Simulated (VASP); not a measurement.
# HfSiSe (P1) in VASP: single point with PBE

Aim: the single point of HfSiSe with PBE.

Program: VASP 6.6.1. These are calculated values, not measurements. Logs are shortened: lines on timing, memory, paths and dates and some standing lists are left out, and cuts for length are marked.

### 1 The cell of the first run

The typed cell holds 6 atoms: a = 3.593 Å, b = 3.581 Å, c = 8.328 Å, α = 89.96°, β = 89.83°, γ = 89.38°.

### 2 Single point, PBE

INCAR reads:

```
PREC     = Accurate       # precision mode
ENCUT    = 520            # plane-wave cutoff, eV
EDIFF    = 1E-6           # SCF threshold, eV
ISMEAR   = -1             # smearing method
SIGMA    = 0.1            # smearing width, eV
LREAL    = F              # projectors in reciprocal space
LASPH    = T              # aspherical terms in the spheres
NELM     = 100            # most SCF steps
ALGO     = Normal         # electronic algorithm
ISIF     = 2              # what is computed and relaxed
LWAVE    = F              # write WAVECAR
LCHARG   = T              # write CHGCAR
GGA      = PE             # functional
LELF     = T              # ELF
LVHAR    = T            
NBANDS   = 29             # bands
```

KPOINTS reads:

```
regular mesh
0
Gamma
  4 4 2
```

POSCAR reads:

```
HfSiSe
1.0
    3.5924550000      0.0192640000      0.0054650000
    0.0192640000      3.5812180000      0.0012470000
    0.0125270000      0.0028590000      8.3276220000
Hf Si Se
2 2 2
Direct
   -0.0047927945      0.4826173649      0.2606975159
    0.4820244707      0.0031900805      0.7540773054
    0.9809721179      1.0737724727      0.0042833348
    0.4919227603      0.5198560813      0.0023239986
    0.9860750385      0.5305911064      0.6151904413
    0.4783877867      1.0357771384      0.3930065506
```

Potentials or basis: VASP PAW PBE potentials, release 64 (Hf_pv, Si, Se).

Command:

```bash
cat potpaw_PBE.64/Hf_pv/POTCAR potpaw_PBE.64/Si/POTCAR potpaw_PBE.64/Se/POTCAR > POTCAR
mpirun -np 1 vasp_std > vasp.out
```

OUTCAR:

```text
PREC = Accurate
   ENCUT = 520
   EDIFF = 1E-6
   ISMEAR = -1
   LREAL = F
   LASPH = T
   NELM = 100
   ISIF = 2
   GGA = PE

 ion  position               nearest neighbor table
   1  0.995  0.483  0.261-   3 2.59   6 2.60   6 2.70   4 2.80   4 2.82   6 2.87   6 2.92   5 2.96
                             3 3.01
   2  0.482  0.003  0.754-   4 2.70   5 2.72   5 2.73   3 2.76   3 2.77   4 2.78   5 2.83   5 2.87
                             6 3.01
   3  0.981  0.074  0.004-   4 2.36   4 2.45   1 2.59   4 2.66   4 2.69   2 2.76   2 2.77   1 3.01

   4  0.492  0.520  0.002-   3 2.36   3 2.45   3 2.66   3 2.69   2 2.70   2 2.78   1 2.80   1 2.82

   5  0.986  0.531  0.615-   2 2.72   2 2.73   2 2.83   2 2.87   1 2.96
   6  0.478  0.036  0.393-   1 2.60   1 2.70   1 2.87   1 2.92   2 3.01

  LATTYP: Found a triclinic cell.
 ALAT       =     3.5925108065
 B/A-ratio  =     0.9968710525
 C/A-ratio  =     2.3180534065
 COS(alpha) =     0.0006996016
 COS(beta)  =     0.0030273051
 COS(gamma) =     0.0107417319

  Lattice vectors:

 A1 = (   3.5924550000,   0.0192640000,   0.0054650000)
 A2 = (   0.0192640000,   3.5812180000,   0.0012470000)
 A3 = (   0.0125270000,   0.0028590000,   8.3276220000)

Analysis of symmetry for initial positions (statically):
=====================================================================
 Subroutine PRICEL returns:
 Original cell was already a primitive cell.

 Routine SETGRP: Setting up the symmetry group for a
 triclinic supercell.

 Subroutine GETGRP returns: Found  1 space group operations
 (whereof  1 operations were pure point group operations)
 out of a pool of  2 trial point group operations.

The static configuration has the point symmetry C_1 .

Analysis of symmetry for dynamics (positions and initial velocities):
=====================================================================
 Subroutine PRICEL returns:
 Original cell was already a primitive cell.

 Routine SETGRP: Setting up the symmetry group for a
 triclinic supercell.

 Subroutine GETGRP returns: Found  1 space group operations
 (whereof  1 operations were pure point group operations)
 out of a pool of  2 trial point group operations.

The dynamic configuration has the point symmetry C_1 .

 Subroutine INISYM returns: Found  1 space group operations
 (whereof  1 operations are pure point group operations),
 and found     1 'primitive' translations
[... 97 lines left out ...]
   NELM   =    100;   NELMIN=  2; NELMDL= -5     # of ELM steps
   EDIFF  = 0.1E-05   stopping-criterion for ELM
   LREAL  =      F    real-space projection
   EDIFFG = 0.1E-04   stopping-criterion for IOM
   NSW    =      0    number of steps for IOM
   IBRION =     -1    ionic relax: 0-MD 1-quasi-New 2-CG
   NFREE  =      0    steps in history (QN), initial steepest desc. (CG)
   ISIF   =      2    stress and relaxation
   ISYM   =      2    0-nonsym 1-usesym 2-fastsym
   POTIM  = 0.5000    time-step for ionic-motion
   TEBEG  =    0.0;   TEEND  =   0.0 temperature during run
   PSTRESS=    0.0 pullay stress
   NELECT =      40.0000    total number of electrons
   NUPDOWN=      -1.0000    fix difference up-down
   EMIN   =  10.00;   EMAX   =-10.00  energy-range for DOS
   EFERMI =   0.00;   METHOD = LEGACY
   ISMEAR =    -1;   SIGMA  =   0.10  broadening in eV -4-tet -1-fermi 0-gaus
   EFERMI_NEDOS =   21; number of points for ismear=-14 and -15
   IALGO  =     38    algorithm
   IMIX   =      4    mixing-type and parameters
     AMIX     =   0.40;   BMIX     =  1.00
     AMIX_MAG =   1.60;   BMIX_MAG =  1.00
  volume/ion in A,a.u.               =      17.86       120.50
  Fermi-wavevector in a.u.,A,eV,Ry     =   1.178831  2.227668 18.907243  1.389643
  Thomas-Fermi vector in A             =   2.315153
   LORBIT       =      0    0 simple, 1 ext, 2 COOP (PROOUT), +10 PAW based schemes
   GGA     = PE    functional components
   LHFCALC =     F    Hartree Fock is set to
   AEXX    =    0.0000 exact exchange contribution
   IVDW    =     0    specifies the selected vdW correction
   LEPSILON=     F    determine dielectric tensor
   LRPA    =     F    only Hartree local field effects (RPA)
 non-spin polarized calculation
  energy-cutoff  :      520.00
  volume of cell :      107.13
 maximum number of plane-waves:      2911
 NGX is ok and might be reduce to    28
   NGX = 13   NGY = 13   NGZ = 31

 number of electron      40.0000004 magnetization

 Free energy of the ion-electron system (eV)
  ---------------------------------------------------
  ext. energy  EPLUGINS =         0.00000000
  ---------------------------------------------------
  free energy    TOTEN  =       -43.14342542 eV

  energy without entropy =      -43.10692354  energy(sigma->0) =      -43.12517448

 E-fermi :   7.2002     XC(G=0): -11.2037

 val. band max:        7.1507267217   @ k =   0.0000   0.5000  -0.0000
 cond. band min:       7.2269497413   @ k =   0.2500   0.0000   0.5000
 fundamental gap:      0.0762230196
 Fermi energy:         7.2001984083

 k-point     1 :       0.0000    0.0000    0.0000
  band No.  band energies     occupation
      1     -23.9233      2.00000
      2     -23.8659      2.00000
      3     -23.8589      2.00000
      4     -23.8564      2.00000
      5     -23.8173      2.00000
      6     -23.8000      2.00000
[... 629 lines left out ...]
     28      11.5255      0.00000
     29      12.6395      0.00000

------------------------ aborting loop because EDIFF is reached ----------------------------------------

  FORCE on cell =-STRESS in cart. coord.  units (eV):
  Direction    XX          YY          ZZ          XY          YZ          ZX
  --------------------------------------------------------------------------------------
  -------------------------------------------------------------------------------------
  Total        2.8219233      3.5928044      2.1188713     -1.4045064      0.3991555     -0.0434948
  in kB       42.2013418     53.7297256     31.6873288    -21.0041334      5.9692972     -0.6504570
  external PRESSURE =      42.5394654 kB  Pullay stress =       0.0000000 kB

 VOLUME and BASIS-vectors are now :
 -----------------------------------------------------------------------------
  energy-cutoff  :      520.00
  volume of cell :      107.13
      direct lattice vectors                 reciprocal lattice vectors
     3.592455000  0.019264000  0.005465000     0.278369841 -0.001497255 -0.000418230
     0.019264000  3.581218000  0.001247000    -0.001497255  0.279242693 -0.000093616
     0.012527000  0.002859000  8.327622000    -0.000182456 -0.000040832  0.120082588

 POSITION                                       TOTAL-FORCE (eV/Angst)
 -----------------------------------------------------------------------------------
      3.58780      1.74828      2.17703        -0.562553      2.126990      0.196277
      1.74116      0.02287      6.28231         0.110926      0.930850     -0.651241
      3.52557      0.28311      0.04112         0.300413     -1.670944     -0.286796
      1.77725      1.87120      0.02269        -0.287787      0.364148      0.313122
      3.56036      1.92092      5.12912        -0.102700     -0.510480      0.956005
      1.72420      0.13847      3.27547         0.541700     -1.240565     -0.527368
 -----------------------------------------------------------------------------------
    total drift:                                0.000180     -0.000131      0.000091

  FREE ENERGIE OF THE ION-ELECTRON SYSTEM (eV)
  ---------------------------------------------------
  free  energy   TOTEN  =       -43.1434254181 eV

  energy  without entropy=      -43.1069235407  energy(sigma->0) =      -43.12517448
```

stdout:

```text
POSCAR found type information on POSCAR HfSiSe
 POSCAR found :  3 types and       6 ions
 scaLAPACK will be used
 LDA part: xc-table for (Slater+PW92), standard interpolation
 POSCAR, INCAR and KPOINTS ok, starting setup
 FFT: planning ... GRIDC
 FFT: planning ... GRID_SOFT
 FFT: planning ... GRID
 WAVECAR not read
 entering main loop
```

It took 48 s on 1 thread of Intel Xeon Platinum 8488C (Sapphire Rapids), shared host; peak memory 0.24 GiB.

What came out:

| Quantity | Value |
| --- | --- |
| Free energy | -43.1434 eV |
| Pressure | 4.3 GPa |
| Largest force | 2.209 eV/Å |
| Band gap on the k mesh | zero (bands 20 and 21 overlap by 0.45 eV) |

Forces in eV/Å, atoms in the order of the input:
```
Hf  -0.563  2.127  0.196
Hf   0.111  0.931 -0.651
Si   0.300 -1.671 -0.287
Si  -0.288  0.364  0.313
Se  -0.103 -0.510  0.956
Se   0.542 -1.241 -0.527
```

Caveat: the k points lie up to 0.44 Å⁻¹ apart; spin-orbit coupling is left out, which moves the levels of the heavy elements; forces of over 1 eV/Å act on the atoms, so gaps and moduli don't describe the material at rest.

The gap in the log of VASP goes by the Fermi energy; the results here count the filled bands.